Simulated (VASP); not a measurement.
# B6As with r2SCAN: from relaxation to properties, part 2 of 6

Wanted: the relaxed cell of B6As and its properties. The start is a computed cell from the Materials Project.

VASP 6.6.1; r2SCAN; plane waves and PAW (B, As).

So far, gap on the k-mesh (eV): step 2 (relaxing cell and atoms (r2SCAN)) 2.88.

**3. Single point with fields (r2SCAN)**

A single point on the relaxed cell gives a clean self-consistent state, with density, ELF and potential written out.

INCAR reads:

```
SYSTEM = B6As
PREC = Accurate
ENCUT = 420
EDIFF = 1E-06
NELM = 100
ISMEAR = 0
SIGMA = 0.05
LREAL = .FALSE.
ALGO = Normal
METAGGA = R2SCAN
LASPH = .TRUE.
NBANDS = 37
LORBIT = 11
LWAVE = .FALSE.
LCHARG = .TRUE.
ISIF = 2
LELF = .TRUE.
LVHAR = .TRUE.
```

POSCAR reads:

```
B6As
1.0
    3.0681974718      1.7714246363      3.9662570784
   -3.0681974718      1.7714246363      3.9662570784
    0.0000000000     -3.5428492726      3.9662570784
B As
12 2
Direct
    0.0151726854      0.0151726854      0.3249499672
    0.0151726854      0.3249499672      0.0151726854
    0.8217650318      0.2726610933      0.8217650318
    0.8217650318      0.8217650318      0.2726610933
    0.2726610933      0.8217650318      0.8217650318
    0.7273389067      0.1782349682      0.1782349682
    0.1782349682      0.7273389067      0.1782349682
    0.1782349682      0.1782349682      0.7273389067
    0.9848273146      0.6750500328      0.9848273146
    0.9848273146      0.9848273146      0.6750500328
    0.6750500328      0.9848273146      0.9848273146
    0.3249499672      0.0151726854      0.0151726854
    0.6004097805      0.6004097805      0.6004097805
    0.3995902195      0.3995902195      0.3995902195
```

KPOINTS reads:

```
Automatic mesh
0
Gamma
6 6 6
0 0 0
```

Potentials, in the order of the species: B and As (PBE family, release 64).

Launch:

```
$ mpirun -np 8 vasp_std
```

Output:

```text
[banner, memory and clock lines left out]
running    8 mpi-ranks, on    1 nodes
 distrk:  each k-point on    8 cores,    1 groups
 distr:  one band on    1 cores,    8 groups

 POSCAR found type information on POSCAR B As
 POSCAR found :  2 types and      14 ions
 [... a notice as in an earlier step ...]

 [... a notice as in an earlier step ...]

 LDA part: xc-table for (None), standard interpolation
|                                                                             |
|           W    W    AA    RRRRR   N    N  II  N    N   GGGG   !!!           |
|           W    W   A  A   R    R  NN   N  II  NN   N  G    G  !!!           |
|           W    W  A    A  R    R  N N  N  II  N N  N  G       !!!           |
|           W WW W  AAAAAA  RRRRR   N  N N  II  N  N N  G  GGG   !            |
|           WW  WW  A    A  R   R   N   NN  II  N   NN  G    G                |
|           W    W  A    A  R    R  N    N  II  N    N   GGGG   !!!           |
|                                                                             |
|     The number of bands has been changed from the values supplied in        |
|     The orbitals not found in the WAVECAR file will be initialized with     |
|     random numbers, which is usually adequate. For correlated               |
|     calculations, however, you should redo the groundstate calculation.     |
|     I found NBANDS = 37. Now, NBANDS = 40.                                  |
|                                                                             |

 POSCAR, INCAR and KPOINTS ok, starting setup
 FFT: planning ... GRIDC
 FFT: planning ... GRID_SOFT
 FFT: planning ... GRID
 WAVECAR not read
 entering main loop
       N       E                     dE             d eps       ncg     rms          rms(c)
DAV:   1     0.574953775857E+02    0.57495E+02   -0.18399E+04  2560   0.899E+02
DAV:   2    -0.125917733331E+03   -0.18341E+03   -0.17219E+03  3296   0.190E+02
DAV:   3    -0.133602749646E+03   -0.76850E+01   -0.76205E+01  3360   0.350E+01
DAV:   4    -0.133662916068E+03   -0.60166E-01   -0.60084E-01  3328   0.327E+00
DAV:   5    -0.133663632166E+03   -0.71610E-03   -0.71600E-03  3312   0.338E-01    0.130E+01
DAV:   6    -0.120955564560E+03    0.12708E+02   -0.66259E+00  2952   0.135E+01    0.755E+00
DAV:   7    -0.120462267700E+03    0.49330E+00   -0.31348E+00  3392   0.824E+00    0.283E+00
DAV:   8    -0.120460829188E+03    0.14385E-02   -0.60170E-01  2968   0.356E+00    0.113E+00
DAV:   9    -0.120458596417E+03    0.22328E-02   -0.28416E-02  3128   0.757E-01    0.637E-01
DAV:  10    -0.120459068827E+03   -0.47241E-03   -0.69103E-03  3272   0.401E-01    0.146E-01
DAV:  11    -0.120459085319E+03   -0.16492E-04   -0.11544E-03  3088   0.165E-01    0.690E-02
DAV:  12    -0.120459093188E+03   -0.78687E-05   -0.15274E-04  3184   0.647E-02    0.113E-02
DAV:  13    -0.120459095870E+03   -0.26817E-05   -0.19028E-05  3120   0.205E-02    0.721E-03
DAV:  14    -0.120459095791E+03    0.78614E-07   -0.14796E-06  2632   0.784E-03
   1 F= -.12045910E+03 E0= -.12045910E+03  d E =-.891062E-16
```

Wall time 48 s (8 MPI ranks of AMD EPYC 9R45, shared host); peak memory 1.1 GiB; 6.2 min of CPU time.

From OUTCAR (step 3):

```text
  LATTYP: Found a trigonal (rhomboedric) cell.
 ALAT       =     5.3181741397
 COS(alpha) =     0.3343108118

The static configuration has the point symmetry D_3d.

 Found     32 irreducible k-points:

   k-points           NKPTS =     32   k-points in BZ     NKDIM =     32   number of bands    NBANDS=     40

   NELECT =      46.0000    total number of electrons

 E-fermi :   4.6484

 k-point     1 :       0.0000    0.0000    0.0000
  band No.  band energies     occupation
    ...
     19       3.0201      2.00000
     20       4.1710      2.00000
     21       4.1710      2.00000
     22       4.3050      2.00000
     23       4.3050      2.00000
     24       9.1629      0.00000
     25       9.4700      0.00000
     26       9.4700      0.00000
     27       9.6738      0.00000
     28      10.6198      0.00000
    ...

 k-point     2 :       0.1667    0.0000    0.0000
  band No.  band energies     occupation
    ...
     19       3.3931      2.00000
     20       3.7520      2.00000
     21       3.9145      2.00000
     22       4.0043      2.00000
     23       4.3145      2.00000
     24       8.8654      0.00000
     25       9.3111      0.00000
     26       9.7689      0.00000
     27       9.8663      0.00000
     28      10.6517      0.00000
    ...

  Total       -0.0006951     -0.0006951      0.0532294      0.0000000     -0.0000000      0.0000000
  in kB       -0.0086109     -0.0086109      0.6593621      0.0000000     -0.0000000      0.0000000
  external PRESSURE =       0.2140468 kB  Pullay stress =       0.0000000 kB

 POSITION                                       TOTAL-FORCE (eV/Angst)
 -----------------------------------------------------------------------------------
      0.00000     -1.09749      1.40919         0.000000     -0.001204     -0.002152
     -0.95046      0.54875      1.40919        -0.001043      0.000602     -0.002152
      1.68476     -0.97270      7.60011         0.000709     -0.000409      0.000902
      0.00000      1.94539      7.60011         0.000000      0.000818      0.000902
     -1.68476     -0.97270      7.60011        -0.000709     -0.000409      0.000902
      1.68476      0.97270      4.29866         0.000709      0.000409     -0.000902
     -1.68476      0.97270      4.29866        -0.000709      0.000409     -0.000902
      0.00000     -1.94539      4.29866         0.000000     -0.000818     -0.000902
      0.95046     -0.54875     10.48958         0.001043     -0.000602      0.002152
      0.00000      1.09749     10.48958         0.000000      0.001204      0.002152
     -0.95046     -0.54875     10.48958        -0.001043     -0.000602      0.002152
      0.95046      0.54875      1.40919         0.001043      0.000602     -0.002152
      0.00000      0.00000      7.14414         0.000000     -0.000000      0.005725
      0.00000      0.00000      4.75463         0.000000     -0.000000     -0.005725
 -----------------------------------------------------------------------------------
    total drift:                                0.000000      0.000000     -0.000000

  FREE ENERGIE OF THE ION-ELECTRON SYSTEM (eV)
  ---------------------------------------------------
  free  energy   TOTEN  =      -120.4590957911 eV

  energy  without entropy=     -120.4590957911  energy(sigma->0) =     -120.45909579

[... 5 parts as in an earlier step ...]

[... 7 further parts left out ...]
```

This step gave:

* electronic steps: 14
* bands: 40
* Fermi energy: 4.648 eV
* pressure: 0.02140 GPa

Valence electrons inside each PAW sphere by angular momentum. Sphere charges, by row:

```
atom  s (e)  p (e)  d (e)  tot (e)
  B1  0.684  1.268      0    1.953
  B2  0.684  1.268      0    1.953
  B3  0.698  1.384      0    2.082
  B4  0.698  1.384      0    2.082
  B5  0.698  1.384      0    2.082
  B6  0.698  1.384      0    2.082
  B7  0.698  1.384      0    2.082
  B8  0.698  1.384      0    2.082
  B9  0.684  1.268      0    1.953
 B10  0.684  1.268      0    1.953
 B11  0.684  1.268      0    1.953
 B12  0.684  1.268      0    1.953
As13   1.18  1.732  0.088        3
As14   1.18  1.732  0.088        3
```

ELF in the ac plane of the conventional cell at fractional y = 0.000, with atoms of B and As within 0.2 Å of it. It is the smooth field of the valence electrons, not physical close to the nuclei.

Ten even steps from '_' (0.02) to '@' (0.94), each cell a mean:
```
__..++%%%%**--______::++%%%%**--__
::==**%%##++::______..==##%%##++--
********++--..________::++********
####++++++==..______..--++++++**##
==========--::::::::::::==========
______..::::--========--::....____
........::==++==::--++==::........
******==--++**==..::++**====++****
**##%%##++++****++****++==**%%%%**
==**%%##==--++++**++++==--**%%%%++
####**==..::==******++::..--**####
@@%%++..__..**@@@@@@##--____--##@@
%%%%++::__..++%%@@@@##--__..==##%%
++####++::::==++++++==--::==####**
==##%%%%++==++********====**%%%%++
**##%%##==++**++==++****==**%%%%##
======----++**--__::++++--::--====
________..--====--==++==::..______
......::::::----====--::::::::....
**++++++++==::........--++++++++**
####**++++--..________::++++++**##
++****##**==..________::++##****++
..--**%%%%**::______..==##%%##==::
__..==##%%##--______::++%%%%**::__
```
Columns run along a (6.1 Å), rows up along c (11.9 Å), edges of the conventional cell, whose origin can differ from the input's. Atoms in or near the plane, at fractional coordinates: B at (0.52, 0.31), B at (0.48, 0.69), As at (0.00, 0.60), As at (0.00, 0.40).

Valence density in the ac plane of the conventional cell at fractional y = 0.000, with atoms of B and As within 0.2 Å of it. It is the smooth field of the valence electrons, not physical close to the nuclei.

Values in e/Å³, 13 rows by 16 columns, each cell a mean:
```
0.23 0.35 0.61 0.78 0.61 0.30 0.13 0.07 0.06 0.09 0.21 0.48 0.74 0.71 0.45 0.26
0.53 0.61 0.66 0.57 0.36 0.18 0.09 0.05 0.05 0.07 0.13 0.27 0.49 0.64 0.64 0.55
0.18 0.19 0.20 0.20 0.18 0.16 0.17 0.18 0.19 0.17 0.16 0.17 0.19 0.20 0.19 0.18
0.12 0.11 0.10 0.11 0.15 0.26 0.46 0.57 0.56 0.53 0.34 0.19 0.12 0.10 0.10 0.11
0.30 0.49 0.48 0.33 0.27 0.33 0.47 0.58 0.58 0.53 0.38 0.28 0.29 0.41 0.52 0.38
0.20 0.48 0.45 0.25 0.17 0.19 0.32 0.48 0.52 0.39 0.23 0.16 0.20 0.36 0.52 0.32
0.64 0.47 0.24 0.11 0.08 0.16 0.38 0.71 0.81 0.52 0.23 0.10 0.09 0.17 0.37 0.59
0.06 0.47 0.51 0.30 0.20 0.22 0.32 0.45 0.48 0.38 0.25 0.19 0.24 0.42 0.56 0.23
0.37 0.44 0.40 0.29 0.26 0.34 0.51 0.60 0.59 0.57 0.40 0.28 0.26 0.35 0.44 0.40
0.08 0.08 0.08 0.10 0.14 0.23 0.40 0.52 0.53 0.47 0.30 0.17 0.11 0.08 0.08 0.08
0.25 0.27 0.28 0.26 0.21 0.16 0.14 0.13 0.13 0.13 0.15 0.19 0.24 0.27 0.27 0.26
0.51 0.61 0.70 0.63 0.40 0.19 0.09 0.05 0.05 0.07 0.14 0.30 0.54 0.70 0.66 0.54
0.18 0.30 0.57 0.79 0.65 0.33 0.14 0.07 0.06 0.10 0.23 0.52 0.78 0.69 0.40 0.21
```
Columns run along a (6.1 Å), rows up along c (11.9 Å), edges of the conventional cell, whose origin can differ from the input's. Atoms in or near the plane, at fractional coordinates: B at (0.52, 0.31), B at (0.48, 0.69), As at (0.00, 0.60), As at (0.00, 0.40).

Electrostatic potential energy in the ac plane of the conventional cell at fractional y = 0.000, with atoms of B and As within 0.2 Å of it. With pseudopotentials it is smooth inside the atoms' cores, unlike the true potential.

Ten even steps from '_' (-36 eV) to '@' (4 eV), each cell a mean:
```
@@%%%%####%%@@@@@@@@@@@@%%####%%@@
%%%%####%%@@@@@@@@@@@@@@%%##**##%%
%%**::--##@@@@@@@@@@@@@@%%++::==##
%%##++**%%@@@@@@@@@@@@@@@@##++**%%
@@@@@@@@@@@@@@@@@@@@@@@@@@@@@@@@@@
@@@@@@@@@@@@@@%%####%%@@@@@@@@@@@@
@@@@@@@@@@@@%%------**@@@@@@@@@@@@
++##%%@@@@@@##::++--++%%@@@@@@%%**
____++%%%%%%%%##++**%%%%%%%%##::__
++__--%%@@@@@@%%%%%%@@@@@@%%**__::
__..**%%@@@@@@%%**##%%@@@@@@%%--__
**##%%@@@@@@@@%%##%%@@@@@@@@@@%%**
--**%%@@@@@@@@%%**##@@@@@@@@%%##==
..__==%%@@@@@@%%**##%%@@@@@@##..__
==__--%%%%@@@@%%%%%%@@@@@@%%**__..
__::##%%%%%%%%++----##%%%%%%%%==..
##%%@@@@@@@@##::##--++%%@@@@@@%%%%
@@@@@@@@@@@@%%++--==##@@@@@@@@@@@@
@@@@@@@@@@@@@@@@%%%%@@@@@@@@@@@@@@
@@@@%%%%@@@@@@@@@@@@@@@@@@@@%%%%@@
%%##====%%@@@@@@@@@@@@@@%%**--++%%
%%**====##@@@@@@@@@@@@@@%%**--++%%
@@%%####%%%%@@@@@@@@@@@@%%####%%%%
@@@@%%####%%@@@@@@@@@@%%######%%@@
```
Columns run along a (6.1 Å; values clipped at the 3rd and 97th percentile), rows up along c (11.9 Å), edges of the conventional cell, whose origin can differ from the input's. Atoms in or near the plane, at fractional coordinates: B at (0.52, 0.31), B at (0.48, 0.69), As at (0.00, 0.60), As at (0.00, 0.40).

In this run the pressure is 0.02 GPa, small enough to go on.

(Continued in part 3 of 6.)

[Lines on the potential files, build, host, timing and source positions are cut from VASP's logs without a mark.]

[Logs are printed without paths, hosts, clocks, repeated set-up lines and the standing remarks that a program may print on its own settings, such as how far it seeks lower states.]

[Hosts, paths, dates, database ids (printed as entryN), source tags and the programs' standing remarks are cut or masked in the printed files.]

[A measured line is paired with the nearest computed mode of its activity, which favours agreement.]

[In band tables of VASP the shares of atoms and orbitals are scaled to a sum of 1 inside the atoms' spheres.]
